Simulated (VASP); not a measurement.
# MgTi2 (P6/mmm) in VASP: notebook

One crystal, MgTi2, is run at these levels: LDA; tasks: relaxation of cell and atoms.

Program: VASP 6.6.1. These are calculated values, not measurements. Logs are shortened: lines on timing, memory, paths and dates and some standing lists are left out, and cuts for length are marked.

## Step 1: Starting point

The structure is hexagonal, space group P6/mmm (No. 191). The conventional cell has a = 4.746 Å, b = 4.746 Å, c = 2.814 Å, α = 90.00°, β = 90.00°, γ = 120.00°. Mg (site symmetry 6/mmm) is surrounded by 2 Mg at 2.81 Å and 12 Ti at 3.08 Å. Ti (site symmetry -6m2) is surrounded by 5 Ti at 2.74 to 2.81 Å and 6 Mg at 3.08 Å.

The cell was built by a generator and needn't be a form met in nature.

## Step 2: Relaxation of cell and atoms, LDA, target pressure 2 GPa, at which the enthalpy is minimised

INCAR

```
ALGO = Normal
EDIFF = 1E-6
EDIFFG = -0.01
ENCUT = 600
GGA = CA
IBRION = 2
ISIF = 3
ISMEAR = -1
LASPH = True
LCHARG = False
LREAL = False
LWAVE = False
NELM = 80
NSW = 60
PREC = Accurate
PSTRESS = 20
SIGMA = 0.05
```

KPOINTS

```
k-points
0
Gamma
  7 7 9
```

POSCAR

```
MgTi2
1.0
    4.7462400000      0.0000000000      0.0000000000
   -2.3731200000      4.1103700000      0.0000000000
    0.0000000000      0.0000000000      2.8144500000
Mg Ti
1 2
Direct
    0.0000000000      0.0000000000      0.0000000000
    0.3333300000      0.6666700000      0.5000000000
    0.6666700000      0.3333300000      0.5000000000
```

Potentials or basis: VASP PAW LDA potentials, release 64 (Mg, Ti_sv).

Launch:

```sh
> cat potpaw_LDA.64/Mg/POTCAR potpaw_LDA.64/Ti_sv/POTCAR > POTCAR
> mpirun -np 1 vasp_std > vasp.out
```

OUTCAR:

```text
EDIFF = 1E-6
   EDIFFG = -0.01
   ENCUT = 600
   GGA = CA
   IBRION = 2
   ISIF = 3
   ISMEAR = -1
   LASPH = True
   LREAL = False
   NELM = 80
   NSW = 60
   PREC = Accurate
   PSTRESS = 20

 ion  position               nearest neighbor table
   1  0.000  0.000  0.000-   2 3.08   3 3.08   2 3.08   3 3.08   3 3.08   3 3.08   2 3.08   2 3.08
                             3 3.08   3 3.08   2 3.08   2 3.08
   2  0.333  0.667  0.500-   3 2.74   3 2.74   3 2.74   1 3.08   1 3.08   1 3.08   1 3.08   1 3.08
                             1 3.08
   3  0.667  0.333  0.500-   2 2.74   2 2.74   2 2.74   1 3.08   1 3.08   1 3.08   1 3.08   1 3.08
                             1 3.08

  LATTYP: Found a hexagonal cell.
 ALAT       =     4.7462400000
 C/A-ratio  =     0.5929851841

  Lattice vectors:

 A1 = (   4.7462400000,   0.0000000000,   0.0000000000)
 A2 = (  -2.3731200000,   4.1103700000,   0.0000000000)
 A3 = (   0.0000000000,   0.0000000000,   2.8144500000)

Analysis of symmetry for initial positions (statically):
=====================================================================
 Subroutine PRICEL returns:
 Original cell was already a primitive cell.

 Routine SETGRP: Setting up the symmetry group for a
 hexagonal supercell.

 Subroutine GETGRP returns: Found  8 space group operations
 (whereof  8 operations were pure point group operations)
 out of a pool of 24 trial point group operations.

The static configuration has the point symmetry D_2h.

Analysis of symmetry for dynamics (positions and initial velocities):
=====================================================================
 Subroutine PRICEL returns:
 Original cell was already a primitive cell.

 Routine SETGRP: Setting up the symmetry group for a
 hexagonal supercell.

 Subroutine GETGRP returns: Found  8 space group operations
 (whereof  8 operations were pure point group operations)
 out of a pool of 24 trial point group operations.

The dynamic configuration has the point symmetry D_2h.

 Subroutine INISYM returns: Found  8 space group operations
 (whereof  8 operations are pure point group operations),
 and found     1 'primitive' translations

----------------------------------------------------------------------------------------

                                     Primitive cell

  volume of cell :      54.9065

  direct lattice vectors                    reciprocal lattice vectors
     4.746240000  0.000000000  0.000000000     0.210693096  0.121643550  0.000000000
    -2.373120000  4.110370000  0.000000000     0.000000000  0.243287101  0.000000000
     0.000000000  0.000000000  2.814450000     0.000000000  0.000000000  0.355309208

  length of vectors
     4.746240000  4.746244839  2.814450000     0.243287349  0.243287101  0.355309208

  position of ions in fractional coordinates (direct lattice)
     0.000000000  0.000000000  0.000000000
     0.333330000  0.666670000  0.500000000
     0.666670000  0.333330000  0.500000000

  ion indices of the primitive-cell ions
   primitive index   ion index
                 1           1
                 2           2
                 3           3

----------------------------------------------------------------------------------------

 KPOINTS: k-points

Automatic generation of k-mesh.
 Grid dimensions read from file:
 generate k-points for:    7    7    9

 Generating k-lattice:

  Cartesian coordinates                     Fractional coordinates (reciprocal lattice)
     0.030099014  0.017377650  0.000000000     0.142857143 -0.000000000  0.000000000
     0.000000000  0.034755300  0.000000000     0.000000000  0.142857143  0.000000000
     0.000000000  0.000000000  0.039478801     0.000000000  0.000000000  0.111111111

  Length of vectors
     0.034755336  0.034755300  0.039478801

  Shift w.r.t. Gamma in fractional coordinates (k-lattice)
     0.000000000  0.000000000  0.000000000

 Subroutine IBZKPT returns following result:
 ===========================================

 Found     80 irreducible k-points:

 Following reciprocal coordinates:
            Coordinates               Weight
  0.000000  0.000000  0.000000      1.000000
  0.142857  0.000000  0.000000      4.000000
 -0.142857  0.142857  0.000000      2.000000
  0.285714  0.000000  0.000000      4.000000
 -0.285714  0.285714  0.000000      2.000000
  0.428571  0.000000  0.000000      4.000000
[... 16 lines left out ...]
 -0.428571  0.428571  0.111111      4.000000
  0.142857  0.142857  0.111111      4.000000
 [... further k-points ...]
   k-points           NKPTS =     80   k-points in BZ     NKDIM =     80   number of bands    NBANDS=     17
   number of dos      NEDOS =    301   number of ions     NIONS =      3
   total plane-waves  NPLWV =  38400
   dimension x,y,z NGX =    40 NGY =   40 NGZ =   24
   dimension x,y,z NGXF=    80 NGYF=   80 NGZF=   48
   ions per type =               1   2
   NGX,Y,Z   is equivalent  to a cutoff of  14.01, 14.01, 14.18 a.u.
   NGXF,Y,Z  is equivalent  to a cutoff of  28.02, 28.02, 28.35 a.u.
 SYSTEM =  unknown system
   PREC   = accura    normal or accurate (medium, high low for compatibility)
   ISTART =      0    job   : 0-new  1-cont  2-samecut
   ICHARG =      2    charge: 1-file 2-atom 10-const
   ISPIN  =      1    spin polarized calculation?
   LNONCOLLINEAR =      F non collinear calculations
   LSORBIT =      F    spin-orbit coupling
   LASPH  =      T    aspherical Exc in radial PAW
   ENCUT  =  600.0 eV  44.10 Ry    6.64 a.u.   9.48  9.48  5.62*2*pi/ulx,y,z
   NELM   =     80;   NELMIN=  2; NELMDL= -5     # of ELM steps
   EDIFF  = 0.1E-05   stopping-criterion for ELM
   LREAL  =      F    real-space projection
   EDIFFG = -.1E-01   stopping-criterion for IOM
   NSW    =     60    number of steps for IOM
   IBRION =      2    ionic relax: 0-MD 1-quasi-New 2-CG
   NFREE  =      1    steps in history (QN), initial steepest desc. (CG)
   ISIF   =      3    stress and relaxation
   ISYM   =      2    0-nonsym 1-usesym 2-fastsym
   POTIM  = 0.5000    time-step for ionic-motion
   TEBEG  =    0.0;   TEEND  =   0.0 temperature during run
   PSTRESS=   20.0 pullay stress
   NELECT =      26.0000    total number of electrons
   NUPDOWN=      -1.0000    fix difference up-down
   EMIN   =  10.00;   EMAX   =-10.00  energy-range for DOS
   EFERMI =   0.00;   METHOD = LEGACY
   ISMEAR =    -1;   SIGMA  =   0.05  broadening in eV -4-tet -1-fermi 0-gaus
   EFERMI_NEDOS =   21; number of points for ismear=-14 and -15
   IALGO  =     38    algorithm
   IMIX   =      4    mixing-type and parameters
     AMIX     =   0.40;   BMIX     =  1.00
     AMIX_MAG =   1.60;   BMIX_MAG =  1.00
  volume/ion in A,a.u.               =      18.30       123.51
  Fermi-wavevector in a.u.,A,eV,Ry     =   1.276021  2.411330 22.153416  1.628230
  Thomas-Fermi vector in A             =   2.408701
   LORBIT       =      0    0 simple, 1 ext, 2 COOP (PROOUT), +10 PAW based schemes
   GGA     = CA    functional components
   LHFCALC =     F    Hartree Fock is set to
   AEXX    =    0.0000 exact exchange contribution
   IVDW    =     0    specifies the selected vdW correction
   LEPSILON=     F    determine dielectric tensor
   LRPA    =     F    only Hartree local field effects (RPA)
 conjugate gradient relaxation of ions
 non-spin polarized calculation
  energy-cutoff  :      600.00
  volume of cell :       54.91
 maximum number of plane-waves:      1850
 NGX is ok and might be reduce to    40
   NGX = 19   NGY = 19   NGZ = 11

--------------------------------------- Ionic step        1  -------------------------------------------

 number of electron      25.9999995 magnetization

 Free energy of the ion-electron system (eV)
  ---------------------------------------------------
  ext. energy  EPLUGINS =         0.00000000
  ---------------------------------------------------
  free energy    TOTEN  =       -18.25995969 eV

  energy without entropy =      -18.21385788  energy(sigma->0) =      -18.23690878

------------------------ aborting loop because EDIFF is reached ----------------------------------------

  FORCE on cell =-STRESS in cart. coord.  units (eV):
  Direction    XX          YY          ZZ          XY          YZ          ZX
  --------------------------------------------------------------------------------------
  -------------------------------------------------------------------------------------
  Total       -2.2123795     -2.2124678     -2.1688643     -0.0000713      0.0000000      0.0000000
  in kB      -64.5574053    -64.5599816    -63.2876279     -0.0020791      0.0000000      0.0000000
  external PRESSURE =     -84.1350050 kB  Pullay stress =      20.0000000 kB
[... 219 lines left out ...]
  enthalpy is  TOTEN    =       -17.7293149858 eV   P V=        0.6185193144

--------------------------------------- Ionic step        7  -------------------------------------------

 number of electron      26.0000004 magnetization

 Free energy of the ion-electron system (eV)
  ---------------------------------------------------
  ext. energy  EPLUGINS =         0.00000000
  ---------------------------------------------------
  free energy    TOTEN  =       -18.34661971 eV

  energy without entropy =      -18.30620796  energy(sigma->0) =      -18.32641383

 E-fermi :   6.7764     XC(G=0): -11.2897

 val. band max:        6.7692895583   @ k =   0.4286   0.4286   0.2222
 cond. band min:       6.7769397106   @ k =   0.4286   0.4286   0.4444
 fundamental gap:      0.0076501523
 Fermi energy:         6.7764299473

 k-point     1 :       0.0000    0.0000    0.0000
  band No.  band energies     occupation
      1     -48.9983      2.00000
      2     -48.8081      2.00000
      3     -25.8618      2.00000
      4     -25.8618      2.00000
      5     -25.2998      2.00000
      6     -25.2998      2.00000
[... 9 lines left out ...]
     16       9.0777      0.00000
     17       9.0778      0.00000
[... 443 lines left out ...]
      1     -48.9641      2.00000
      2     -48.8223      2.00000
      3     -25.8815      2.00000
      4     -25.7928      2.00000
      5     -25.3551      2.00000
      6     -25.3327      2.00000
[... 9 lines left out ...]
     16       8.5435      0.00000
     17       8.9259      0.00000

 [... further k-points ...]

------------------------ aborting loop because EDIFF is reached ----------------------------------------

  FORCE on cell =-STRESS in cart. coord.  units (eV):
  Direction    XX          YY          ZZ          XY          YZ          ZX
  --------------------------------------------------------------------------------------
  -------------------------------------------------------------------------------------
  Total        0.6195677      0.6195852      0.6244021      0.0000137      0.0000000      0.0000000
  in kB       20.0748419     20.0754109     20.2314834      0.0004454      0.0000000      0.0000000
  external PRESSURE =       0.1272454 kB  Pullay stress =      20.0000000 kB
[... 18 lines left out ...]
  FREE ENERGIE OF THE ION-ELECTRON SYSTEM (eV)
  ---------------------------------------------------
  free  energy   TOTEN  =       -18.3466197078 eV

  energy  without entropy=      -18.3062079620  energy(sigma->0) =      -18.32641383

  enthalpy is  TOTEN    =       -17.7293618563 eV   P V=        0.6172578514

 reached required accuracy - stopping structural energy minimisation
```

It took 4 min on 1 thread of Intel Xeon Platinum 8559C (Emerald Rapids), shared host; peak memory 0.24 GiB.

Results:

| Property | Result |
| --- | --- |
| Free energy | -18.3466 eV |
| Relaxed volume | 16.48 Å³/atom |
| Relaxed cell | a = 4.577 Å, b = 4.577 Å, c = 2.725 Å, α = 90.00°, β = 90.00°, γ = 120.00° |
| Space group after relaxing (to 0.05 Å) | P6/mmm (No. 191) |
| Energy change on relaxing (the enthalpy is what falls) | -28.9 meV/atom |
| Ionic steps | 7 |
| Pressure after relaxing | 2.0 GPa |
| Band gap on the k mesh | none (metal or under the smearing width) |

Step by step:
| step | energy change (eV) | largest force (eV/Å) | pressure (GPa) | volume (Å³) |
| --- | --- | --- | --- | --- |
| 1 | 0.0000 | 0.0001 | -6.41 | 54.91 |
| 2 | -0.0417 | 0.0001 | 5.91 | 47.62 |
| 3 | -0.0866 | 0.0001 | 2.05 | 49.45 |
| 4 | -0.0879 | 0.0001 | 1.83 | 49.56 |
| 5 | -0.0879 | 0.0001 | 1.82 | 49.55 |
| 6 | -0.0879 | 0.0000 | 1.83 | 49.55 |
| 7 | -0.0867 | 0.0000 | 2.01 | 49.45 |

Final structure:
```xyz
3
Lattice="4.5775 0.0000 0.0000 -2.2888 3.9642 0.0000 0.0000 0.0000 2.7250" Properties=species:S:1:pos:R:3 pbc="T T T"
Mg    0.0000    0.0000    0.0000
Ti    0.0000    2.6428    1.3625
Ti    2.2888    1.3214    1.3625
```

Caveat: the cell is relaxed towards a set pressure, so the enthalpy falls and the energy may rise.

## Step 3: Relaxation of cell and atoms, LDA, target pressure 5 GPa, at which the enthalpy is minimised

Edit INCAR of step 2 so:

```diff
@@ -15,3 +15,3 @@
 PREC = Accurate
-PSTRESS = 20
+PSTRESS = 50
 SIGMA = 0.05
```

KPOINTS is that of step 2.

POSCAR is that of step 2.

Potentials or basis: VASP PAW LDA potentials, release 64 (Mg, Ti_sv).

Launch:

```sh
> cat potpaw_LDA.64/Mg/POTCAR potpaw_LDA.64/Ti_sv/POTCAR > POTCAR
> mpirun -np 1 vasp_std > vasp.out
```

It took 4.1 min on 1 thread of Intel Xeon Platinum 8559C (Emerald Rapids), shared host; peak memory 0.24 GiB.

The run converged. Its results:

```
Free energy                                            : -18.3163 eV
Relaxed volume                                         : 16.01 Å³/atom
Relaxed cell                                           : a = 4.532 Å, b = 4.532 Å, c = 2.701 Å, α = 90.00°, β = 90.00°, γ = 120.00°
Space group after relaxing (to 0.05 Å)                 : P6/mmm (No. 191)
Energy change on relaxing (the enthalpy is what falls) : -18.8 meV/atom
Ionic steps                                            : 7
Pressure after relaxing                                : 4.9 GPa
Band gap on the k mesh                                 : none (metal or under the smearing width)
```

Step by step:
```
step  energy change (eV)  largest force (eV/Å)  pressure (GPa)  volume (Å³)
   1              0.0000                0.0001           -6.41        54.91
   2              0.0950                0.0001           12.29        45.18
   3             -0.0558                0.0001            5.03        48.03
   4             -0.0598                0.0001            4.71        48.16
   5             -0.0597                0.0001            4.71        48.16
   6             -0.0596                0.0001            4.72        48.15
   7             -0.0563                0.0000            4.95        48.04
```

Final structure:
```
Mg Ti
1.0
     4.53218   -0.00001    0.00000
    -2.26610    3.92499    0.00000
     0.00000    0.00000    2.70081
Mg Ti
1 2
Direct
  0.00000 0.00000 0.00000
  0.33333 0.66667 0.50000
  0.66667 0.33333 0.50000
```

Levels at points of the mesh, in eV from the Fermi level:
| k point | band 11 | band 12 | band 13 | band 14 | band 15 | band 16 |
| --- | --- | --- | --- | --- | --- | --- |
| (0.00, 0.00, 0.00) | -1.18 | -1.18 | -0.09 | 0.33 | 0.33 | 2.36 |

Caveat: the cell is relaxed towards a set pressure, so the enthalpy falls and the energy may rise.

## Step 4: Relaxation of cell and atoms, LDA, target pressure 10 GPa, at which the enthalpy is minimised

Edit INCAR of step 3 so:

```diff
@@ -15,3 +15,3 @@
 PREC = Accurate
-PSTRESS = 50
+PSTRESS = 100
 SIGMA = 0.05
```

KPOINTS is that of step 3.

POSCAR is that of step 3.

Launch:

```sh
> cat potpaw_LDA.64/Mg/POTCAR potpaw_LDA.64/Ti_sv/POTCAR > POTCAR
> mpirun -np 1 vasp_std > vasp.out
```

It took 5.1 min on 1 thread of Intel Xeon Platinum 8559C (Emerald Rapids), shared host; peak memory 0.24 GiB.

The run converged. Its results:

```
Free energy                                            : -18.2227 eV
Relaxed volume                                         : 15.34 Å³/atom
Relaxed cell                                           : a = 4.463 Å, b = 4.463 Å, c = 2.667 Å, α = 90.00°, β = 90.00°, γ = 120.00°
Space group after relaxing (to 0.05 Å)                 : P6/mmm (No. 191)
Energy change on relaxing (the enthalpy is what falls) : +12.4 meV/atom
Ionic steps                                            : 10
Pressure after relaxing                                : 10.0 GPa
Band gap on the k mesh                                 : none (metal or under the smearing width)
```

The path:
```tsv
step	energy change (eV)	largest force (eV/Å)	pressure (GPa)	volume (Å³)
1	0.0000	0.0001	-6.41	54.91
2	0.5468	0.0002	25.94	41.31
3	0.0345	0.0001	9.86	46.06
4	0.0450	0.0001	10.27	45.89
5	0.0347	0.0001	9.88	46.05
6	0.0331	0.0001	9.79	46.08
7	0.0359	0.0000	9.88	46.03
8	0.0369	0.0000	9.86	46.02
9	0.0391	0.0000	9.99	45.98
10	0.0372	0.0000	9.97	46.01
```

Final structure:
```xyz
3
Lattice="4.4632 0.0000 0.0000 -2.2316 3.8653 0.0000 0.0000 0.0000 2.6671" Properties=species:S:1:pos:R:3 pbc="T T T"
Mg    0.0000    0.0000    0.0000
Ti    0.0000    2.5769    1.3335
Ti    2.2316    1.2884    1.3335
```

Levels at points of the mesh, in eV from the Fermi level:
```csv
k point,band 11,band 12,band 13,band 14,band 15,band 16
"(0.00, 0.00, 0.00)",-1.22,-1.22,-0.06,0.38,0.38,2.45
```

Caveat: the cell is relaxed towards a set pressure, so the enthalpy falls and the energy may rise; the volume moved by over 15 % at a fixed basis, so the end points are rough.

[end of part 1 of 2]
